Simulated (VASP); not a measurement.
Elastic constants (GPa) of a crystal from PBE GGA, VASP's PBE PAW potentials (set 64) run with VASP:

|  | xx | yy | zz | yz | xz | xy |
|---|---|---|---|---|---|---|
| xx | 138.8 | 47.1 | 26.5 | 9.5 | 0.0 | 0.0 |
| yy | 47.1 | 138.8 | 26.5 | -9.5 | 0.0 | 0.0 |
| zz | 26.5 | 26.5 | 37.8 | 0.0 | 0.0 | 0.0 |
| yz | 9.5 | -9.5 | 0.0 | 16.8 | 0.0 | 0.0 |
| xz | 0.0 | 0.0 | 0.0 | 0.0 | 16.8 | 9.5 |
| xy | 0.0 | 0.0 | 0.0 | 0.0 | 9.5 | 45.8 |

Tensors are in the Cartesian frame of the cell as typed. Finite-difference elastic constants of metals are sensitive to mesh and smearing; shear constants can be off by tens of GPa.

Question: Work out the Voigt, Reuss and Hill moduli, Young's modulus and Poisson's ratio.

Answer: All eigenvalues are positive (smallest 14.0 GPa), so the crystal is stable. K_V = (C11+C22+C33+2(C12+C13+C23))/9 = (315.4 + 2×100.1)/9 = 57.3 GPa; G_V = (315.4 − 100.1 + 3×79.4)/15 = 30.2 GPa. From the compliances, K_R = 36.2 GPa and G_R = 20.4 GPa. Hill: K = 46.7 GPa, G = 25.3 GPa, E = 9KG/(3K+G) = 64.3 GPa, ν = (3K−2G)/(2(3K+G)) = 0.271. K/G = 1.85, above Pugh's 1.75; universal anisotropy A^U = 3.00.

Question: With a density of 9.62 g/cm³, what are the mean sound speeds?

Answer: v_l = √((K+4G/3)/ρ) = 2.89 km/s and v_t = √(G/ρ) = 1.62 km/s. The crystal is PtTe₂ (1T layered), trigonal.

The compound is PtTe2 in the 1T layered structure. It was relaxed first, which changed the volume by +6 %.
